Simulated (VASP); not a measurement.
Input of a VASP 6.6.1 run:

File INCAR:

```
SYSTEM = Ti13Be3
  PREC = Accurate
  ENCUT = 520
  EDIFF = 1E-6
  ISMEAR = -1
  SIGMA = 0.168
  LREAL = Auto
  LASPH = .TRUE.
  NELM = 60
  ALGO = Normal
  ISIF = 2
  LWAVE = .FALSE.
  LCHARG = .FALSE.
  GGA = PE
  NBANDS = 95
  ISYM = 0
```

File KPOINTS:

```
Automatic mesh
0
Gamma
  1 1 1
  0.25 0.25 0.25
```

POSCAR

```
Ti13Be3
1.0
    6.1453290000      0.1157260000     -0.0247540000
    0.1157260000      6.2830310000     -0.1349560000
   -0.0247540000     -0.1349560000      6.3427070000
Ti Be
13 3
Direct
    0.3595763016      0.2529161517      0.1105941838
    0.5587355957      1.0060529661      0.8444916067
    0.3363059022      0.2144011217      0.5653711631
    0.6297943827      1.0789761502      0.3130515465
   -0.0933029108      0.7762440727      0.1191944031
    0.3361409771      0.7707163929      0.5850294890
    0.6629910944      0.5195888023      0.3114782549
    0.8372081627      0.2354492641      0.0754303394
    0.0685533623      0.4917774885      0.3531714917
    0.5602143371      0.5307271246      0.8295766075
    0.1111748359      0.5055320295      0.8191057229
    0.8274607875      0.3020572121      0.5852244787
    0.8611630133      0.7386805620      0.6355169178
    0.3339828629      0.8164344122      0.1080739082
    0.1587650023      0.0329101460      0.8386415281
    0.1670070529      0.0670629433      0.3245621529
```

Potentials or basis: VASP PAW PBE potentials, release 64 (Ti_sv, Be).

Run with:

```bash
$ cat potpaw_PBE.64/Ti_sv/POTCAR potpaw_PBE.64/Be/POTCAR > POTCAR
$ mpirun -np 1 vasp_std > vasp.out
```

(1) What does it give for the pressure?

(2) What does it give for the largest force?

## Answers

(1) 10.5 GPa.

(2) 4.182 eV/Å.

Caveat: the k points lie up to 1.02 Å⁻¹ apart; the atoms stand as in a frame of molecular dynamics.

Time and hardware: the PBE single point behind this (16 atoms in its input) took 86 s on one MPI rank of Intel Xeon Platinum 8259CL (Skylake/Cascade Lake). The host was shared, so the time is rough.
